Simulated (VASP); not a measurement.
Calculation: PBE GGA, VASP's PBE PAW potentials (set 64) (plane waves; VASP 6.6.1).

The input files of a VASP run:

KPOINTS:
```
Automatic mesh
0
Gamma
8 8 1
0 0 0
```

**POSCAR**
```
Li(100) slab
1
    3.4291024914     0.0000000000     0.0000000000
    0.0000000000     3.4291024914     0.0000000000
    0.0000000000     0.0000000000    25.0255703312
Li
6
Direct
  0.5000000000   0.0000000000   0.3184667808
  0.0000000000   0.5000000000   0.3922533152
  0.5000000000   1.0000000000   0.4648663759
  0.0000000000   0.5000000000   0.5351336241
  0.5000000000   1.0000000000   0.6077466848
  0.0000000000   0.5000000000   0.6815332192
```

### INCAR
```
SYSTEM=Li(100) slab
PREC=Normal; ENCUT=450; LREAL=.False.
LASPH=.True.
EDIFF=1E-6; NELM=100; NELMIN=4
ALGO=Normal
ISMEAR=1; SIGMA=0.1
GGA=PE
LWAVE=.False.; LCHARG=.False.; LORBIT=11
LVHAR=.True.
DIPOL=0.5 0.5 0.5
LDIPOL=.True.; IDIPOL=3
```

POTCAR, in this order: Li_sv (PBE.64 set). Program: vasp_std. Read from the step before: WAVECAR.

What VASP printed:

OSZICAR:
```
       N       E                     dE             d eps       ncg     rms          rms(c)
DAV:   1    -0.107761699699E+02   -0.10776E+02   -0.80883E-05   544   0.331E-02    0.377E-03
DAV:   2    -0.107761662319E+02    0.37380E-05   -0.25049E-05   433   0.173E-02    0.255E-03
DAV:   3    -0.107761656113E+02    0.62058E-06   -0.13452E-06   310   0.682E-03    0.150E-03
DAV:   4    -0.107761650847E+02    0.52656E-06   -0.18629E-06   352   0.529E-03
   1 F= -.10776165E+02 E0= -.10775897E+02  d E =-.804747E-03
```

**OUTCAR**
```
------------------------ aborting loop because EDIFF is reached ----------------------------------------
  FORCE on cell =-STRESS in cart. coord.  units (eV):
  Direction    XX          YY          ZZ          XY          YZ          ZX
  --------------------------------------------------------------------------------------
  Total       -2.0322867     -2.0322867     -1.0511429      0.0000000      0.0000000     -0.0000000
  in kB      -11.0649802    -11.0649802     -5.7230483      0.0000000      0.0000000     -0.0000000
  external PRESSURE =      -9.2843362 kB  Pullay stress =       0.0000000 kB
  volume of cell :      294.27
      direct lattice vectors                 reciprocal lattice vectors
     3.429102491  0.000000000  0.000000000     0.291621496  0.000000000  0.000000000
     0.000000000  3.429102491  0.000000000     0.000000000  0.291621496  0.000000000
     0.000000000  0.000000000 25.025570331     0.000000000  0.000000000  0.039959129
 POSITION                                       TOTAL-FORCE (eV/Angst)
 -----------------------------------------------------------------------------------
      1.71455      0.00000      7.96981        -0.000000      0.000000     -0.002715
      0.00000      1.71455      9.81636        -0.000000      0.000000      0.027942
      1.71455      0.00000     11.63355        -0.000000      0.000000     -0.031392
      0.00000      1.71455     13.39202         0.000000     -0.000000      0.031392
      1.71455      0.00000     15.20921         0.000000      0.000000     -0.027942
      0.00000      1.71455     17.05576         0.000000      0.000000      0.002715
 -----------------------------------------------------------------------------------
    total drift:                                0.000000      0.000000      0.000000
  FREE ENERGIE OF THE ION-ELECTRON SYSTEM (eV)
  ---------------------------------------------------
  free  energy   TOTEN  =       -10.7761650847 eV

  energy  without entropy=      -10.7753603373  energy(sigma->0) =      -10.77589684

 total charge

# of ion       s       p       d       tot
------------------------------------------
    1        2.029   0.025   0.000   2.054
    2        2.029   0.040   0.000   2.069
    3        2.030   0.039   0.000   2.069
    4        2.030   0.039   0.000   2.069
    5        2.029   0.040   0.000   2.069
    6        2.029   0.025   0.000   2.054
--------------------------------------------------
tot         12.176   0.208   0.000  12.384
```
(Selected blocks of OUTCAR.)

At this cut-off the stress carries a Pulay error, which pulls relaxed volumes low.

The cell is a thin slab with vacuum, built from Li (bcc): (100) face.
